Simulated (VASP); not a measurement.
Method: PBE GGA, VASP's PBE PAW potentials (set 64) (plane waves; VASP).

VASP ran on this input.

File KPOINTS:
```
Automatic mesh
0
Gamma
  7 7 2
0.5 0.5 0.5
```

INCAR:
```
! general
SYSTEM =Tb
PREC   =Accurate
ENCUT  =300   ! plane-wave cut-off (eV)
LREAL  =.False.   ! projection in real space or not
LASPH  =.True.

! electronic loop
EDIFF  =1E-6   ! SCF stop (eV)
NELM   =100
ALGO   =Normal   ! blocked Davidson
LMAXMIX=6   ! l cut-off of mixed one-centre charges

! smearing
ISMEAR =0   ! Gaussian
SIGMA  =0.2   ! width (eV)

! functional
GGA    =PE   ! PBE

! spin
ISPIN  =2   ! spin-polarised

! ions
ISIF   =2   ! forces and stress, cell fixed

! output
LWAVE  =.False.
LCHARG =.False.
LORBIT =11   ! lm-projected
```

### POSCAR
```
Tb
3.6727820
  1.0000000000   0.0000000000   0.0000000000
 -0.5000000000   0.8660255360   0.0000000000
  0.0000000000   0.0000000000   4.8530740458
Tb
6
Cartesian
  0.5000005000   0.2886748900   4.4514336377
 -0.0000005000   0.5773506460   0.4016404080
 -0.0000005000   0.5773506460   2.0248966149
  0.5000005000   0.2886748900   2.8281774309
  0.0000000000   0.0000000000   1.2132685114
  0.0000000000   0.0000000000   3.6398055343
```

POTCAR, in this order: Tb (PBE.64 set). Program: vasp_std. The INCAR's line for the spin-polarised start is left out here.

The resulting files:

OUTCAR:
```
 ion  position               nearest neighbor table
   1  0.667  0.333  0.917-
   2  0.333  0.667  0.083-
   3  0.333  0.667  0.417-
   4  0.667  0.333  0.583-
   5  0.000  0.000  0.250-
   6  0.000  0.000  0.750-
  LATTYP: Found a hexagonal cell.
 ALAT       =     3.6727820000
 C/A-ratio  =     4.8530740458
 Subroutine PRICEL returns:
 Original cell was already a primitive cell.
 Subroutine GETGRP returns: Found 24 space group operations
The static configuration has the point symmetry D_3d.
 The point group associated with its full space group is D_6h.
The dynamic configuration has the point symmetry D_3d.
The overall configuration has the point symmetry D_3d.
 Subroutine INISYM returns: Found 24 space group operations
 Subroutine IBZKPT returns following result:
 Found     16 irreducible k-points:

 Following reciprocal coordinates:
            Coordinates               Weight
  0.071429  0.071429  0.250000     12.000000
  0.214286  0.071429  0.250000     24.000000
  0.357143  0.071429  0.250000     24.000000
  0.500000  0.071429  0.250000     24.000000
 -0.357143  0.071429  0.250000     24.000000
 -0.214286  0.071429  0.250000     24.000000
 -0.071429  0.071429  0.250000     12.000000
  0.214286  0.214286  0.250000     12.000000
  0.357143  0.214286  0.250000     24.000000
  0.500000  0.214286  0.250000     24.000000
 -0.357143  0.214286  0.250000     24.000000
 -0.214286  0.214286  0.250000     12.000000
  0.357143  0.357143  0.250000     12.000000
  0.500000  0.357143  0.250000     24.000000
 -0.357143  0.357143  0.250000     12.000000
  0.500000  0.500000  0.250000      6.000000
   k-points           NKPTS =     16   k-points in BZ     NKDIM =     16   number of bands    NBANDS=     86
   number of dos      NEDOS =    301   number of ions     NIONS =      6
   total plane-waves  NPLWV =  62208
   dimension x,y,z NGX =    24 NGY =   24 NGZ =  108
   dimension x,y,z NGXF=    48 NGYF=   48 NGZF=  216
   ions per type =               6
   PREC   = accura    normal or accurate (medium, high low for compatibility)
   ISTART =      0    job   : 0-new  1-cont  2-samecut
   ICHARG =      2    charge: 1-file 2-atom 10-const
   ISPIN  =      2    spin polarized calculation?
   LNONCOLLINEAR =      F non collinear calculations
   LSORBIT =      F    spin-orbit coupling
   INIWAV =      1    electr: 0-lowe 1-rand  2-diag
   ENCUT  =  300.0 eV  22.05 Ry    4.70 a.u.   5.19  5.19 25.17*2*pi/ulx,y,z
   NELM   =    100;   NELMIN=  2; NELMDL= -5     # of ELM steps
   EDIFF  = 0.1E-05   stopping-criterion for ELM
   LREAL  =      F    real-space projection
   NLSPLINE    = F    spline interpolate recip. space projectors
   LMAXMIX     =    6 max onsite mixed and CHGCAR
   VOSKOWN=      0    Vosko Wilk Nusair interpolation
   EDIFFG = 0.1E-04   stopping-criterion for IOM
   NSW    =      0    number of steps for IOM
   NBLOCK =      1;   KBLOCK =      1    inner block; outer block
   IBRION =     -1    ionic relax: 0-MD 1-quasi-New 2-CG
   NFREE  =      0    steps in history (QN), initial steepest desc. (CG)
   ISIF   =      2    stress and relaxation
   ISYM   =      2    0-nonsym 1-usesym 2-fastsym
   TEIN   =    0.0    initial temperature
   TEBEG  =    0.0;   TEEND  =   0.0 temperature during run
   SMASS  =  -3.00    Nose mass-parameter (am)
   PSTRESS=    0.0 pullay stress
   NELECT =     114.0000    total number of electrons
   EFERMI =   0.00;   METHOD = LEGACY
   ISMEAR =     0;   SIGMA  =   0.20  broadening in eV -4-tet -1-fermi 0-gaus
   IALGO  =     38    algorithm
   LDIAG  =      T    sub-space diagonalisation (order eigenvalues)
...
```

### OSZICAR
```
...
DAV:  12    -0.629180916196E+02    0.14914E+02   -0.20583E+01  7926   0.426E+01    0.942E+01
DAV:  13    -0.663173368346E+02   -0.33992E+01   -0.10009E+01  9858   0.136E+01    0.810E+01
DAV:  14    -0.654536164737E+02    0.86372E+00   -0.33768E+00  9314   0.701E+00    0.810E+01
DAV:  15    -0.655204302717E+02   -0.66814E-01   -0.10348E+00  9900   0.227E+00    0.851E+01
DAV:  16    -0.655622315868E+02   -0.41801E-01   -0.36644E-02  9648   0.560E-01    0.852E+01
DAV:  17    -0.651819649643E+02    0.38027E+00   -0.76254E-02  6536   0.328E+00    0.852E+01
DAV:  18    -0.653553459503E+02   -0.17338E+00   -0.13267E-01  7958   0.382E+00    0.871E+01
DAV:  19    -0.615649127207E+02    0.37904E+01   -0.18806E+00  6626   0.157E+01    0.689E+01
DAV:  20    -0.607908907949E+02    0.77402E+00   -0.23421E+01  6616   0.394E+01    0.935E+01
DAV:  21    -0.594954752483E+02    0.12954E+01   -0.49921E+00  6654   0.158E+01    0.563E+01
DAV:  22    -0.596049584095E+02   -0.10948E+00   -0.75748E-01  8912   0.532E+00    0.638E+01
DAV:  23    -0.611161757094E+02   -0.15112E+01   -0.54330E-01  8490   0.465E+00    0.691E+01
DAV:  24    -0.619555375928E+02   -0.83936E+00   -0.21134E-01  9018   0.469E+00    0.697E+01
DAV:  25    -0.623655625680E+02   -0.41002E+00   -0.87865E-02  9256   0.172E+00    0.697E+01
DAV:  26    -0.634070522091E+02   -0.10415E+01   -0.85190E-02  9078   0.242E+00    0.697E+01
DAV:  27    -0.667739223072E+02   -0.33669E+01   -0.50942E-01  8740   0.544E+00    0.731E+01
DAV:  28    -0.690842786176E+02   -0.23104E+01   -0.41594E-01  9624   0.399E+00    0.778E+01
DAV:  29    -0.691029504052E+02   -0.18672E-01   -0.21507E-01  9918   0.121E+00    0.785E+01
DAV:  30    -0.692609025014E+02   -0.15795E+00   -0.10846E-02  9240   0.720E-01    0.791E+01
DAV:  31    -0.690456435784E+02    0.21526E+00   -0.55524E-03  9166   0.550E-01    0.787E+01
DAV:  32    -0.688025746098E+02    0.24307E+00   -0.19631E-03  9720   0.373E-01    0.779E+01
DAV:  33    -0.674460083900E+02    0.13566E+01   -0.59735E-02  8690   0.209E+00    0.743E+01
DAV:  34    -0.616248354724E+02    0.58212E+01   -0.13992E+00  8544   0.915E+00    0.585E+01
DAV:  35    -0.593162124665E+02    0.23086E+01   -0.12484E+00  9146   0.413E+00    0.502E+01
DAV:  36    -0.594257766395E+02   -0.10956E+00   -0.32949E-01  8904   0.161E+00    0.498E+01
DAV:  37    -0.592793942883E+02    0.14638E+00   -0.15546E-02  8784   0.564E-01    0.493E+01
DAV:  38    -0.597543442803E+02   -0.47495E+00   -0.14922E-02  8162   0.106E+00    0.513E+01
DAV:  39    -0.597307308194E+02    0.23613E-01   -0.29665E-03  8336   0.245E-01    0.514E+01
DAV:  40    -0.594187863394E+02    0.31194E+00   -0.87562E-03  7428   0.920E-01    0.511E+01
DAV:  41    -0.590714390632E+02    0.34735E+00   -0.19032E-02  7862   0.860E-01    0.508E+01
DAV:  42    -0.590451292982E+02    0.26310E-01   -0.90886E-03  8474   0.435E-01    0.509E+01
DAV:  43    -0.587180679057E+02    0.32706E+00   -0.17629E-02  7334   0.100E+00    0.512E+01
DAV:  44    -0.589099397563E+02   -0.19187E+00   -0.60226E-03  7820   0.777E-01    0.512E+01
DAV:  45    -0.589475847375E+02   -0.37645E-01   -0.11720E-03  9168   0.151E-01    0.514E+01
DAV:  46    -0.588595752468E+02    0.88009E-01   -0.10020E-03  8706   0.212E-01    0.509E+01
DAV:  47    -0.588990481546E+02   -0.39473E-01   -0.14174E-04  8274   0.112E-01    0.510E+01
DAV:  48    -0.588961577180E+02    0.28904E-02   -0.67542E-05  9440   0.373E-02    0.510E+01
DAV:  49    -0.594643133035E+02   -0.56816E+00   -0.24914E-02  7648   0.135E+00    0.525E+01
DAV:  50    -0.594569859109E+02    0.73274E-02   -0.10153E-02  8208   0.383E-01    0.527E+01
DAV:  51    -0.699426151076E+02   -0.10486E+02   -0.54449E+00  7420   0.174E+01    0.120E+02
DAV:  52    -0.708674243236E+02   -0.92481E+00   -0.27560E+00  7600   0.758E+00    0.116E+02
DAV:  53    -0.692093137648E+02    0.16581E+01   -0.35974E-01  9284   0.240E+00    0.114E+02
DAV:  54    -0.666551920952E+02    0.25541E+01   -0.62815E-02  8236   0.176E+00    0.113E+02
DAV:  55    -0.641916049411E+02    0.24636E+01   -0.48994E-02  7608   0.159E+00    0.111E+02
DAV:  56    -0.566993425025E+02    0.74923E+01   -0.99171E+00  6580   0.848E+00    0.361E+01
DAV:  57    -0.572902080516E+02   -0.59087E+00   -0.58046E-01  8560   0.560E+00    0.415E+01
DAV:  58    -0.569458878512E+02    0.34432E+00   -0.47937E-01  7828   0.373E+00    0.372E+01
DAV:  59    -0.580173335329E+02   -0.10714E+01   -0.15101E+00  7786   0.754E+00    0.598E+01
DAV:  60    -0.579896493683E+02    0.27684E-01   -0.27481E-01  8340   0.264E+00    0.544E+01
DAV:  61    -0.584269129967E+02   -0.43726E+00   -0.88317E+00  7140   0.156E+01    0.461E+01
DAV:  62    -0.582679217604E+02    0.15899E+00   -0.33596E-01  8276   0.358E+00    0.473E+01
DAV:  63    -0.578385583109E+02    0.42936E+00   -0.49004E-02  9214   0.159E+00    0.471E+01
DAV:  64    -0.579538783835E+02   -0.11532E+00   -0.27751E-02  8728   0.187E+00    0.481E+01
DAV:  65    -0.582930372647E+02   -0.33916E+00   -0.16714E-02  9272   0.141E+00    0.501E+01
DAV:  66    -0.568021711731E+02    0.14909E+01   -0.36141E-01  7340   0.477E+00    0.367E+01
DAV:  67    -0.588364078204E+02   -0.20342E+01   -0.45364E+00  7250   0.106E+01    0.642E+01
DAV:  68    -0.614399550658E+02   -0.26035E+01   -0.16702E+00  8318   0.592E+00    0.851E+01
DAV:  69    -0.630751397988E+02   -0.16352E+01   -0.33070E-01  9272   0.277E+00    0.945E+01
DAV:  70    -0.624616956425E+02    0.61344E+00   -0.87639E-02  8678   0.167E+00    0.932E+01
DAV:  71    -0.561559245151E+02    0.63058E+01   -0.11532E+01  7794   0.927E+00    0.190E+01
DAV:  72    -0.569645167845E+02   -0.80859E+00   -0.95829E-01  8784   0.738E+00    0.223E+01
DAV:  73    -0.571010840123E+02   -0.13657E+00   -0.17990E-01  8822   0.236E+00    0.268E+01
DAV:  74    -0.569437088740E+02    0.15738E+00   -0.49854E-02  8980   0.986E-01    0.272E+01
DAV:  75    -0.569135414608E+02    0.30167E-01   -0.42159E-03  9624   0.287E-01    0.271E+01
DAV:  76    -0.567535805386E+02    0.15996E+00   -0.11663E-01  8426   0.119E+00    0.225E+01
DAV:  77    -0.568347864006E+02   -0.81206E-01   -0.12327E-01  8146   0.139E+00    0.252E+01
DAV:  78    -0.568363350572E+02   -0.15487E-02   -0.14520E-02  7456   0.623E-01    0.248E+01
DAV:  79    -0.570383433662E+02   -0.20201E+00   -0.13076E-01  8450   0.138E+00    0.307E+01
DAV:  80    -0.572305677603E+02   -0.19222E+00   -0.19184E-01  8616   0.242E+00    0.383E+01
DAV:  81    -0.593917519654E+02   -0.21612E+01   -0.23335E+00  7326   0.644E+00    0.705E+01
DAV:  82    -0.592292604580E+02    0.16249E+00   -0.13431E-01  8238   0.209E+00    0.715E+01
DAV:  83    -0.587426084928E+02    0.48665E+00   -0.30160E-02  8312   0.135E+00    0.692E+01
DAV:  84    -0.572002544988E+02    0.15424E+01   -0.76968E-01  7296   0.276E+00    0.493E+01
DAV:  85    -0.570165124238E+02    0.18374E+00   -0.20915E-01  8608   0.220E+00    0.408E+01
DAV:  86    -0.565918940104E+02    0.42462E+00   -0.29744E+00  7328   0.637E+00    0.198E+01
DAV:  87    -0.568444754052E+02   -0.25258E+00   -0.23720E-01  8990   0.397E+00    0.197E+01
DAV:  88    -0.567944228938E+02    0.50053E-01   -0.63634E-02  9224   0.147E+00    0.214E+01
DAV:  89    -0.567495484355E+02    0.44874E-01   -0.10306E-02  9384   0.511E-01    0.208E+01
DAV:  90    -0.566976300722E+02    0.51918E-01   -0.12537E-02  8354   0.103E+00    0.197E+01
DAV:  91    -0.566649260472E+02    0.32704E-01   -0.11946E-01  7196   0.241E+00    0.204E+01
DAV:  92    -0.567673351510E+02   -0.10241E+00   -0.84544E-02  7938   0.153E+00    0.226E+01
DAV:  93    -0.567807486243E+02   -0.13413E-01   -0.19449E-02  8268   0.731E-01    0.232E+01
DAV:  94    -0.567753770252E+02    0.53716E-02   -0.35691E-03  8716   0.298E-01    0.235E+01
DAV:  95    -0.568393728054E+02   -0.63996E-01   -0.19477E-02  8408   0.112E+00    0.243E+01
DAV:  96    -0.568827469903E+02   -0.43374E-01   -0.18978E+00  7428   0.930E+00    0.308E+01
DAV:  97    -0.572003377713E+02   -0.31759E+00   -0.25921E-01  7456   0.276E+00    0.291E+01
DAV:  98    -0.571973543952E+02    0.29834E-02   -0.43335E-02  8456   0.923E-01    0.273E+01
DAV:  99    -0.572173722116E+02   -0.20018E-01   -0.80300E-03  9704   0.432E-01    0.273E+01
DAV: 100    -0.572130479693E+02    0.43242E-02   -0.21334E-02  8010   0.161E+00
   1 F= -.57213048E+02 E0= -.56837042E+02  d E =-.752011E+00  mag=    36.5910
```

OUTCAR:
```
------------------------ aborting loop EDIFF was not reached (unconverged)  ----------------------------
  FORCE on cell =-STRESS in cart. coord.  units (eV):
  Direction    XX          YY          ZZ          XY          YZ          ZX
  --------------------------------------------------------------------------------------
  Total       72.8468213     72.8468435     40.1202367      0.0000000     -0.0000000      0.0000000
  in kB      560.5161349    560.5163060    308.7031064      0.0000000     -0.0000000      0.0000000
  external PRESSURE =     476.5785158 kB  Pullay stress =       0.0000000 kB
  volume of cell :      208.23
      direct lattice vectors                 reciprocal lattice vectors
     3.672782000  0.000000000  0.000000000     0.272273171  0.157196964  0.000000000
    -1.836391000  3.180723000  0.000000000     0.000000000  0.314393929  0.000000000
     0.000000000  0.000000000 17.824283000     0.000000000  0.000000000  0.056103238
 POSITION                                       TOTAL-FORCE (eV/Angst)
 -----------------------------------------------------------------------------------
      1.83639      1.06024     16.34915         0.000000     -0.000000     -0.633110
     -0.00000      2.12048      1.47514        -0.000000      0.000000      0.633110
     -0.00000      2.12048      7.43700         0.000000      0.000000     -0.633110
      1.83639      1.06024     10.38728         0.000000     -0.000000      0.633110
      0.00000      0.00000      4.45607         0.000000      0.000000      0.000000
      0.00000      0.00000     13.36821         0.000000     -0.000000      0.000000
 -----------------------------------------------------------------------------------
    total drift:                                0.000000     -0.000000      0.000000
  FREE ENERGIE OF THE ION-ELECTRON SYSTEM (eV)
  ---------------------------------------------------
  free  energy   TOTEN  =       -57.2130479693 eV

  energy  without entropy=      -56.4610365579  energy(sigma->0) =      -56.83704226

 total charge

# of ion       s       p       d       f       tot
--------------------------------------------------
    1        2.079   5.574   0.410   7.841  15.903
    2        2.079   5.574   0.410   7.841  15.903
    3        2.079   5.574   0.410   7.841  15.903
    4        2.079   5.574   0.410   7.841  15.903
    5        2.080   5.571   0.411   9.411  17.473
    6        2.080   5.571   0.411   9.411  17.473
--------------------------------------------------
tot         12.477  33.438   2.460  50.185  98.559

 magnetization (x)

# of ion       s       p       d       f       tot
--------------------------------------------------
    1        0.002  -0.037   0.118   5.965   6.047
    2        0.002  -0.037   0.118   5.965   6.047
    3        0.002  -0.037   0.118   5.965   6.047
    4        0.002  -0.037   0.118   5.965   6.047
    5        0.002  -0.036   0.133   4.407   4.507
    6        0.002  -0.036   0.133   4.407   4.507
--------------------------------------------------
tot          0.010  -0.218   0.737  32.673  33.203
```
(Selected blocks of OUTCAR.)

stdout:
```
...
DAV:  81    -0.593917519654E+02   -0.21612E+01   -0.23335E+00  7326   0.644E+00    0.705E+01
DAV:  82    -0.592292604580E+02    0.16249E+00   -0.13431E-01  8238   0.209E+00    0.715E+01
DAV:  83    -0.587426084928E+02    0.48665E+00   -0.30160E-02  8312   0.135E+00    0.692E+01
DAV:  84    -0.572002544988E+02    0.15424E+01   -0.76968E-01  7296   0.276E+00    0.493E+01
DAV:  85    -0.570165124238E+02    0.18374E+00   -0.20915E-01  8608   0.220E+00    0.408E+01
DAV:  86    -0.565918940104E+02    0.42462E+00   -0.29744E+00  7328   0.637E+00    0.198E+01
DAV:  87    -0.568444754052E+02   -0.25258E+00   -0.23720E-01  8990   0.397E+00    0.197E+01
DAV:  88    -0.567944228938E+02    0.50053E-01   -0.63634E-02  9224   0.147E+00    0.214E+01
DAV:  89    -0.567495484355E+02    0.44874E-01   -0.10306E-02  9384   0.511E-01    0.208E+01
DAV:  90    -0.566976300722E+02    0.51918E-01   -0.12537E-02  8354   0.103E+00    0.197E+01
DAV:  91    -0.566649260472E+02    0.32704E-01   -0.11946E-01  7196   0.241E+00    0.204E+01
DAV:  92    -0.567673351510E+02   -0.10241E+00   -0.84544E-02  7938   0.153E+00    0.226E+01
DAV:  93    -0.567807486243E+02   -0.13413E-01   -0.19449E-02  8268   0.731E-01    0.232E+01
DAV:  94    -0.567753770252E+02    0.53716E-02   -0.35691E-03  8716   0.298E-01    0.235E+01
DAV:  95    -0.568393728054E+02   -0.63996E-01   -0.19477E-02  8408   0.112E+00    0.243E+01
DAV:  96    -0.568827469903E+02   -0.43374E-01   -0.18978E+00  7428   0.930E+00    0.308E+01
DAV:  97    -0.572003377713E+02   -0.31759E+00   -0.25921E-01  7456   0.276E+00    0.291E+01
DAV:  98    -0.571973543952E+02    0.29834E-02   -0.43335E-02  8456   0.923E-01    0.273E+01
DAV:  99    -0.572173722116E+02   -0.20018E-01   -0.80300E-03  9704   0.432E-01    0.273E+01
DAV: 100    -0.572130479693E+02    0.43242E-02   -0.21334E-02  8010   0.161E+00

 -----------------------------------------------------------------------------
|                                                                             |
|           W    W    AA    RRRRR   N    N  II  N    N   GGGG   !!!           |
|           W    W   A  A   R    R  NN   N  II  NN   N  G    G  !!!           |
|           W    W  A    A  R    R  N N  N  II  N N  N  G       !!!           |
|           W WW W  AAAAAA  RRRRR   N  N N  II  N  N N  G  GGG   !            |
|           WW  WW  A    A  R   R   N   NN  II  N   NN  G    G                |
|           W    W  A    A  R    R  N    N  II  N    N   GGGG   !!!           |
|                                                                             |
|     The electronic self-consistency was not achieved in the given           |
|     number of steps (NELM). The forces and other quantities evaluated       |
|     might not be reliable so examine the results carefully. If you find     |
|     spurious results, we suggest increasing NELM, if you were close to      |
|     convergence or switching to a different ALGO or adjusting the           |
|     density mixing parameters otherwise.                                    |
|                                                                             |
 -----------------------------------------------------------------------------

   1 F= -.57213048E+02 E0= -.56837042E+02  d E =-.752011E+00  mag=    36.5910
```

Convergence was not reached.

At this cut-off the stress carries a Pulay error, which pulls relaxed volumes low.  The run has a spin-polarised start.

The structure comes from a computed database's Tb entry; how it stands against other phases isn't given here. The cell was not relaxed at this level. The run is one of a series of settings (KPOINTS 7×7×2 Γ-centred mesh shifted by (0.5, 0.5, 0.5) against the base run), some of them coarse on purpose.
